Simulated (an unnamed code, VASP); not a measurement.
# Ga28N27 (start site: Ga_i (6-fold void)) in two plane-wave programs

Aim: how closely do two programs agree when they are given the same cell, functional and k mesh? The cell is taken from a series of runs on this material, whose earlier steps may have relaxed, scaled, displaced or heated it; both programs get it as it stands.

Calculated with the unnamed code; plane waves, with VASP 6.6.1 beside it; r2SCAN.

### Step 1. The structure

The cell holds 55 atoms: 28 Ga and 27 N. Cell: a = 9.542 Å, b = 9.542 Å, c = 9.542 Å, α = 60.0°, β = 60.0°, γ = 60.0°. It derives from GaN (GaN (F-43m)). Nearest the centre at fractional (0.208, 0.875, 0.708): Ga28 at 0.95 Å, N31 at 1.83 Å, N46 at 1.83 Å, N37 at 1.83 Å, Ga12 at 2.09 Å, Ga3 at 2.09 Å, Ga18 at 2.09 Å, N35 at 2.86 Å. The cell carries charge +3.

Coordinates:

```xyz
55
Lattice="0.0000 6.7473 6.7473 6.7473 0.0000 6.7473 6.7473 6.7473 0.0000" Properties=species:S:1:pos:R:3 pbc="T T T"
Ga    0.2280    6.7357    6.7570
Ga    2.2427    8.9796    6.7497
Ga    4.4869   10.9939    6.7564
Ga    8.9901   13.4761    9.0005
Ga    4.4935    8.9795    9.0005
Ga    6.7618   11.2075    9.0320
Ga    4.4864    6.7355   11.0154
Ga    6.7614    9.0105   11.2290
Ga    8.9584   11.2075   11.2286
Ga    6.7468    8.9959    2.2688
Ga    2.2275    4.4766    2.2686
Ga    4.4871    6.7362    2.4987
Ga    8.9747    8.9957    4.4967
Ga    4.4936    4.4918    4.5128
Ga    6.7308    6.7290    4.5125
Ga    4.4866    2.4771    6.7570
Ga    6.7305    4.4919    6.7497
Ga    8.7448    6.7360    6.7564
Ga    6.7466   11.2238    4.4967
Ga    2.2427    6.7427    4.5128
Ga    4.4799    8.9799    4.5125
Ga    8.9900   11.2391    6.7635
Ga    4.4867    6.7358    6.7565
Ga    6.7308    8.9799    6.7633
Ga   11.2270   11.2392    9.0005
Ga    6.7304    6.7426    9.0005
Ga    8.9584    9.0109    9.0320
Ga   11.2334    6.7352    6.7571
N     1.1402    1.1384    1.1593
N     3.3370    3.3350    1.1590
N     5.5888    5.6336    1.1116
N     3.3369    1.1382    3.3559
N     5.6047    3.3619    3.3832
N     7.8603    5.6176    3.3829
N     5.5883    1.0902    5.6550
N     7.8600    3.3618    5.6386
N    10.1314    5.6333    5.6543
N     1.1136    3.3627    3.3827
N     3.3370    5.5862    3.4101
N     5.6371    7.8862    3.4100
N     3.3370    3.3892    5.6069
N     5.6117    5.6111    5.6317
N     7.8335    7.8860    5.6064
N     5.6366    3.3893    7.9066
N     7.8332    5.5861    7.9063
N    10.1318    7.8379    7.8589
N     1.1401    5.5861    5.6069
N     3.3620    7.8608    5.6317
N     5.6369   10.0826    5.6064
N     3.3619    5.6110    7.8814
N     5.6116    7.8607    7.8813
N     7.8603   10.1094    7.8748
N     5.6364    5.5860   10.1032
N     7.8600    7.8538   10.1305
N    10.1158   10.1094   10.1302
```

### Step 2. The unnamed code: single point, r2SCAN

The unnamed code runs on its PAW soft_1 files.

A single point takes one fixed geometry, so differences don't come from the geometry; what else differs is listed under the comparison.

input.yaml

```yaml
crystal:
  checkpoint: "../qp3.relax.run"
  host: checkpoint
total_charge: 3
basis:
  ecutwfc: 500
  xc_grid: 2
hamiltonian:
  xc: r2scan
  pseudopotentials: { kind: paw, paw: { folder: soft_1 } }
kpoints:
  mp_grid: { grid: [2, 2, 2], shift: [0.5, 0.5, 0.5] }
scf:
  occupations: { method: fixed }
  max_iter: 100
output:
  forces: true
  eigenvalues: true
  charged_corrections:
    epsilon: 6.0
    static_epsilon: 10.56
    defect_position: [0.208333, 0.875, 0.708333]
  eigenstates: { localisation: true }
  populations: true
checkpoint:
  read: "../qp3.relax.run"
  write: "../qp3.point.run"
  compress: false
  write_wavefunctions: false
  write_every: 100000
```

Run with:

```sh
dft run input.yaml --threads 4 --pin off --max-ram 15073MiB --backend cpu --events-out ev --progress --plain --runs-dir out
```

The log of the run:

```text
Warning: the atoms were moved onto the symmetric positions of the space group found under crystal.symmetry.tolerance 1.0e-5 (fractional; no operation is sought that the atoms, as they stand in a round, miss by more than twice it, and no atom is moved by as much as it), and the run uses the moved positions. Before a round's move an operation carried an atom to 1.34e-4 Å from where it should land, the largest such dist [...]
[...]
k-point 1: bands = ["-7.3481", "-6.9538", "-6.9184", "-6.9103", "-6.6539", "-6.5236", "-6.4218", "-6.3954", "-6.2693", "-6.2105", "-6.2044", "-6.1506", "-6.1081", "-6.0942", "-6.0687", "-6.0565", "-6.0233", "-5.9447", "-5.9276", "-5.9223", "-5.8354", "-5.8243", "-5.8203", "-5.7559", "-5.6633", "-5.6631", "-5.6524", "-5.6299", "-5.6299", "-4.9934", "-4.9873", "-4.9866", "-4.4355", "-4.3916", "-4.3910", "-4.3825", "- [...]
  k-point 2: bands = ["-7.3481", "-6.9541", "-6.9184", "-6.9100", "-6.6541", "-6.5233", "-6.4217", "-6.3954", "-6.2695", "-6.2104", "-6.2045", "-6.1507", "-6.1080", "-6.0941", "-6.0687", "-6.0564", "-6.0235", "-5.9447", "-5.9276", "-5.9223", "-5.8353", "-5.8243", "-5.8203", "-5.7559", "-5.6633", "-5.6632", "-5.6524", "-5.6299", "-5.6299", "-4.9934", "-4.9873", "-4.9865", "-4.4355", "-4.3917", "-4.3911", "-4.3822", "- [...]
--- Löwdin populations: 55 sites ---
  site symbol       q [e]
     0     Ga     12.1080
     1      N      5.7794
     2     Ga     12.1183
     3      N      5.7794
     4     Ga     12.1076
     5      N      5.7696
     6     Ga     12.1182
     7      N      5.7795
     8     Ga     12.1184
     9      N      5.7739
    10     Ga     12.1135
    11      N      5.7737
    12     Ga     12.1076
    13      N      5.7696
    14     Ga     12.1135
    15      N      5.7737
    16     Ga     12.1137
    17      N      5.7693
    18     Ga     12.0983
    19      N      5.7814
    20     Ga     12.0983
    21      N      5.7795
    22     Ga     12.1080
    23      N      5.7794
[...]
47      N      5.7739
    48     Ga     12.1182
    49      N      5.7795
    50     Ga     12.1184
    51      N      5.7739
    52     Ga     12.1135
    53      N      5.7737
    54     Ga     12.1589
  spilling = 0.001675 (of n_electrons = 496.000000)
```

Run time: 58 s. Hardware: 4 threads of Arm Neoverse V1, shared host; peak memory 3.5 GiB.

### Step 3. VASP: single point, r2SCAN

The same cell, functional and mesh now go to VASP, with its own data sets.

Lines of VASP's logs that name or quote its potential files are left out.

INCAR

```
SYSTEM = Ga28N27
PREC = Accurate
ENCUT = 580
EDIFF = 1E-06
NELM = 120
ISMEAR = 0
SIGMA = 0.01
LREAL = Auto
ALGO = Normal
METAGGA = R2SCAN
LASPH = .TRUE.
NELECT = 496
NBANDS = 288
LORBIT = 11
LWAVE = .FALSE.
LCHARG = .FALSE.
ISIF = 2
ISYM = 2
GGA_COMPAT = .FALSE.
EFERMI = MIDGAP
LMIXTAU = .TRUE.
KPAR = 2
```

POSCAR

```
Ga28N27
1.0
    0.0000000000      6.7472908298      6.7472908298
    6.7472908298      0.0000000000      6.7472908298
    6.7472908298      6.7472908298      0.0000000000
Ga N
28 27
Direct
    0.9829613896      0.0184749601      0.0153163684
    0.9994023186      0.0009530033      0.3314390031
    0.9828662211      0.0184816258      0.6465143447
    0.9994065500      0.3345415886      0.9978540780
    0.9994031350      0.3345425298      0.3314332033
    0.9987547193      0.3398627648      0.6622814575
    0.9829518976      0.6496165563      0.0153043540
    0.9987807348      0.6654453936      0.3366464792
    0.9987526172      0.6654172758      0.6622800162
    0.3347945990      0.0014592577      0.9984646328
    0.3347791879      0.0014438466      0.3286831282
    0.3518282844      0.0184929430      0.6465246909
    0.3347834000      0.3316647030      0.9984544988
    0.3342833242      0.3345437492      0.3314354711
    0.3342668908      0.3345266975      0.6630285834
    0.3518103014      0.6496260484      0.0153163684
    0.3342883446      0.6660669773      0.3314390031
    0.3518169671      0.6495308798      0.6465143447
    0.6650000442      0.0014480587      0.9984544988
    0.6678790906      0.0009479830      0.3314354711
    0.6678620388      0.0009315495      0.6630285834
    0.6678702330      0.3345348918      0.9978543568
    0.6673475566      0.3340122152      0.3309545592
    0.6678544824      0.3345191412      0.6630327438
    0.6678769298      0.6660712088      0.9978540780
    0.6678778711      0.6660677938      0.3314332033
    0.6731981060      0.6654193780      0.6622814575
    0.1673966332      0.8340612920      0.8308129880
    0.0857756742      0.0860405516      0.0829474050
    0.0857440434      0.0860275792      0.4085357208
    0.0856971442      0.0790520967      0.7492433560
    0.0857546023      0.4116213155      0.0829328090
    0.0845057797      0.4169061415      0.4137465012
    0.0844967059      0.4168746311      0.7480747213
    0.0857221474      0.7523868061      0.0758490219
    0.0845129737      0.7511776324      0.4137350641
    0.0856716154      0.7523362741      0.7492215071
    0.4173402319      0.0840048906      0.0810367503
    0.4193689393      0.0860335981      0.4085424069
    0.4193639292      0.0860285879      0.7494358987
    0.4193664756      0.4116250762      0.0829411114
    0.4172879325      0.4173675404      0.4143230277
    0.4193477717      0.4115616231      0.7494164688
    0.4193758929      0.7524403329      0.0829474050
    0.4193629204      0.7524087021      0.4085357208
    0.4123874380      0.7523618029      0.7492433560
    0.7449604175      0.0860311344      0.0829411114
    0.7507028816      0.0839525912      0.4143230277
    0.7448969644      0.0860124304      0.7494164688
    0.7507105679      0.4173752266      0.0808881669
    0.7506999061      0.4173645648      0.4143215464
    0.7502225962      0.4168872549      0.7480727090
    0.7449566568      0.7524192610      0.0829328090
    0.7502414828      0.7511704384      0.4137465012
    0.7502099724      0.7511613646      0.7480747213
```

KPOINTS

```
Points of the shifted mesh
8
Reciprocal
 0.2500000000  0.2500000000  0.2500000000 1
 0.2500000000  0.2500000000  0.7500000000 1
 0.2500000000  0.7500000000  0.2500000000 1
 0.2500000000  0.7500000000  0.7500000000 1
 0.7500000000  0.2500000000  0.2500000000 1
 0.7500000000  0.2500000000  0.7500000000 1
 0.7500000000  0.7500000000  0.2500000000 1
 0.7500000000  0.7500000000  0.7500000000 1
```

PAW data sets: Ga_d and N (PBE family, release 64).

Run with:

```sh
mpirun -np 8 vasp_std
```

The log of the run:

```text
[banner, memory and clock lines left out]
running    8 mpi-ranks, on    1 nodes
[...]
|                                                                             |
|           W    W    AA    RRRRR   N    N  II  N    N   GGGG   !!!           |
|           W    W   A  A   R    R  NN   N  II  NN   N  G    G  !!!           |
|           W    W  A    A  R    R  N N  N  II  N N  N  G       !!!           |
|           W WW W  AAAAAA  RRRRR   N  N N  II  N  N N  G  GGG   !            |
|           WW  WW  A    A  R   R   N   NN  II  N   NN  G    G                |
|           W    W  A    A  R    R  N    N  II  N    N   GGGG   !!!           |
|                                                                             |
|     For optimal performance we recommend to set                             |
|       NCORE = 2 up to number-of-cores-per-socket                            |
|     NCORE specifies how many cores store one orbital (NPAR=cpu/NCORE).      |
|     This setting can greatly improve the performance of VASP for DFT.       |
[...]
DAV:   2     0.198124782364E+04   -0.78604E+04   -0.74786E+04  4608   0.103E+03
DAV:   3    -0.344404341461E+03   -0.23257E+04   -0.21876E+04  5408   0.357E+02
DAV:   4    -0.701874871187E+03   -0.35747E+03   -0.34610E+03  5016   0.138E+02
DAV:   5    -0.748074715097E+03   -0.46200E+02   -0.45742E+02  7784   0.486E+01BRMIX: very serious problems
 the old and the new charge density differ
 old charge density:   499.00000 new  496.00000
BRMIX: very serious problems
 the old and the new charge density differ
 old charge density:   499.00000 new  496.00000
    0.369E+01
DAV:   6    -0.651565029661E+03    0.96510E+02   -0.16589E+02  7240   0.618E+01    0.120E+01
DAV:   7    -0.614225297071E+03    0.37340E+02   -0.37497E+01  5352   0.170E+01    0.830E+00
DAV:   8    -0.643569543294E+03   -0.29344E+02   -0.18244E+01  5344   0.317E+01    0.457E+00
DAV:   9    -0.613901953905E+03    0.29668E+02   -0.63578E+00  5008   0.122E+01    0.181E+00
[...]
DAV:  20    -0.618085097667E+03   -0.10237E-04   -0.88927E-05  5512   0.390E-02    0.878E-03
DAV:  21    -0.618085099294E+03   -0.16268E-05   -0.17644E-05  5488   0.248E-02    0.471E-03
DAV:  22    -0.618085099665E+03   -0.37088E-06   -0.18976E-06  3216   0.203E-02
   1 F= -.61808510E+03 E0= -.61808510E+03  d E =0.000000E+00
```

Parts of OUTCAR (step 3):

```text
  Total       -8.8635881     -8.8635881     -8.8573709     -0.0813563     -0.1227045     -0.1226426
  in kB      -23.1154239    -23.1154239    -23.0992099     -0.2121697     -0.3200020     -0.3198407
  external PRESSURE =     -23.1100192 kB  Pullay stress =       0.0000000 kB

 POSITION                                       TOTAL-FORCE (eV/Angst)
 -----------------------------------------------------------------------------------
      0.22800      6.73567      6.75698        -0.024862      0.002335     -0.006247
      2.24275      8.97957      6.74969        -0.000599      0.003122     -0.008306
      4.48692     10.99390      6.75639         0.000417      0.027951     -0.004851
      8.99006     13.47610      9.00054        -0.007522     -0.011064      0.000776
      4.49353      8.97954      9.00052         0.010942      0.007524     -0.001764
      6.76176     11.20749      9.03204        -0.005249      0.008236     -0.010823
      4.48641      6.73553     11.01541         0.002763      0.002763      0.027335
      6.76141      9.01052     11.22902        -0.012572     -0.012572      0.007440
      8.95836     11.20747     11.22864         0.010880      0.010880      0.003573
      6.74678      8.99589      2.26880        -0.003168     -0.003168      0.010810
      2.22746      4.47657      2.26859        -0.000310     -0.000310      0.011268
      4.48707      6.73618      2.49867         0.001297      0.001297     -0.028951
      8.97470      8.99574      4.49672        -0.001056     -0.002186      0.010780
      4.49356      4.49180      4.51277         0.006399     -0.001222     -0.004370
[...]
-----------------------------------------------------------------------------------
    total drift:                                0.026197      0.029711     -0.066403

  FREE ENERGIE OF THE ION-ELECTRON SYSTEM (eV)
  ---------------------------------------------------
  free  energy   TOTEN  =      -618.0850996649 eV

  energy  without entropy=     -618.0850996649  energy(sigma->0) =     -618.08509966

[... 2 further parts left out ...]
```

The run ends at a pressure of -2.31 GPa, with forces up to 0.059 eV/Å.

### Step 4. Side by side

Known differences besides the potentials themselves: VASP keeps PBE cores, the unnamed code makes them for the functional; fixed occupations in the unnamed code, narrow Gaussian smearing in VASP; the cutoff is 500 eV in the unnamed code and 580 eV in VASP (PREC = Accurate, projectors in real space). Total energies have different zeros and are not compared.

Both answers:

```
              quantity  unnamed  VASP  difference
gap on the k mesh (eV)   2.690  2.679      +0.010
```

The largest component of a force difference here is 36 meV/Å. A gap on the mesh is an upper bound, since the band edges may lie between its points. The cell carries a charge of +3 e against a uniform background, so its pressure also hangs on how the neutralising background is counted, and in a defect's cell a gap may be the spacing between its levels.

### Step 5. Summary of results

| Quantity | Value |
| --- | --- |
| r.m.s. force difference (single point, r2SCAN) | 14 meV/Å |

The r.m.s. force difference is 14 meV/Å (single point, r2SCAN), beyond the 12 meV/Å picked in this series as the mark of a large difference. What causes the difference of the single point, r2SCAN pair stays open here. How closely two codes agree says nothing of how well the functional describes the real material.

[Lines on the potential files, build, host, timing and source positions are cut from VASP's logs without a mark.]

[Logs are printed without paths, hosts, clocks, repeated set-up lines and the standing remarks that a program may print on its own settings, such as how far it seeks lower states.]

[Hosts, paths, dates, database ids (printed as entryN), source tags and the programs' standing remarks are cut or masked in the printed files.]

[VASP runs that did not converge can be left out without a line of their own.]
